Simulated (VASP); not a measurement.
**EuNi2: single point with PBEsol**

Crystal: EuNi2.

```xyz
3
Lattice="3.9143 0.0000 0.0000 -1.9572 3.3899 0.0000 0.0000 0.0000 3.9956" Properties=species:S:1:pos:R:3 pbc="T T T"
Eu    0.0000    0.0000    0.0000
Ni    0.0000    2.2599    1.9978
Ni    1.9572    1.1300    1.9978
```

The cell comes from a database or a generator and needn't be the stable form of this composition.

| Property | Result |
| --- | --- |
| Program | VASP 6.6.1 |
| Task | single point |
| Functional | PBEsol |
| Potentials or basis | VASP PAW PBE potentials, release 64 (Eu, Ni) |
| Cutoff | 520 eV |
| k mesh | 10 × 10 × 8 |
| Occupations | gaussian, width 0.05 eV |
| Spin | collinear spin, typed start |
| Starting moments | [7.0, 0.8, 0.8] μB |
| Dipole correction | no |
| Further INCAR settings | ALGO = Normal; EDIFF = 1e-06; NBANDS = 30 |

```yaml
Pressure: -0.1 GPa
Band_gap_on_the_k_mesh: none (metal or under the smearing width)
Net_moment: 6.82 μB per cell
Site_moments: Eu +6.43; Ni +0.00 μB
Valence_electrons_inside_the_program's_atomic_spheres: Eu 14.69; Ni 9.35
```

Stress tensor (GPa, compression positive):
```
 0.06  0.00  0.00
 0.00  0.06  0.00
 0.00  0.00 -0.43
```

Levels at points of the mesh, in eV from the Fermi level:
Spin up:
| k point | band 20 | band 21 | band 22 | band 23 | band 24 | band 25 |
| --- | --- | --- | --- | --- | --- | --- |
| (0.00, 0.00, 0.00) | -0.03 | -0.03 | -0.01 | 1.82 | 1.82 | 1.87 |
| (0.50, 0.00, 0.00) | -0.10 | -0.09 | 0.01 | 0.35 | 1.98 | 2.26 |
| (0.00, 0.00, 0.50) | -0.10 | -0.09 | -0.06 | -0.06 | 3.62 | 3.62 |
| (0.50, 0.00, 0.50) | -0.07 | -0.03 | -0.03 | 0.27 | 0.36 | 0.77 |
Spin down:
```csv
k point,band 12,band 13,band 14,band 15,band 16,band 17,band 18,band 19
"(0.00, 0.00, 0.00)",-1.99,-1.00,-0.96,-0.96,2.41,2.46,2.46,3.21
"(0.50, 0.00, 0.00)",-1.67,-1.51,-0.59,-0.57,0.30,2.45,2.76,3.06
"(0.00, 0.00, 0.50)",-2.07,-1.47,-0.73,-0.73,-0.67,3.92,3.99,3.99
"(0.50, 0.00, 0.50)",-1.10,-0.62,-0.57,-0.22,0.03,0.75,1.22,2.41
```

Run time: 3.9 min on 1 thread of Intel(R) Xeon(R) 6975P-C (Granite Rapids), on a shared host, peak memory 0.34 GiB.

Caveat: the PAW data sets were made with another functional, which shifts forces and pressure a little; spin-orbit coupling is left out, which moves the levels of the heavy elements; without U or exact exchange the f levels are misplaced, which can close gaps and shift moments and volumes. The state reached can hang on the start; a lower one may exist.
